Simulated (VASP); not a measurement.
Band gaps of K2PtC2 (space group P-3m1) from VASP (PAW), without and with spin-orbit coupling. Semilocal levels are at their own relaxed cell, hybrids and mBJ at PBE's; 0.00 means no gap at that level.  Unless said otherwise, spin-orbit coupling is left out, though it shifts the bands of the heavy elements here.

The cell of the PBEsol run:

```
CELL_PARAMETERS angstrom
      5.09173     0.00000     0.00000
     -2.54586     4.40956     0.00000
      0.00000     0.00000     5.20229
ATOMIC_POSITIONS crystal
  K  0.33333 0.66667 0.77345
  K  0.66667 0.33333 0.22655
  Pt 0.00000 0.00000 0.50000
  C  0.00000 0.00000 0.87771
  C  0.00000 0.00000 0.12229
```

```
level   gap without SOC (eV)  gap with SOC (eV)  shift (eV)
------  --------------------  -----------------  ----------
PBEsol                  0.92                  ?           ?
```

Question: What belongs in the gaps?

Answer: 
- PBEsol, gap with SOC (eV): 0.61
- PBEsol, shift (eV): -0.31

Only levels that ran to the end are used. Left out are those held back, those with too coarse a band path, GW runs whose mesh misses a band edge, hybrids' fits of cells that aren't cubic and levels without matching references; a question may draw on a part of the rest.

The structure comes from a computed database's K2PtC2 entry (P-3m1); how it stands against other phases isn't given here. It was relaxed first. Symmetry was kept, so distortions that lower it aren't found.
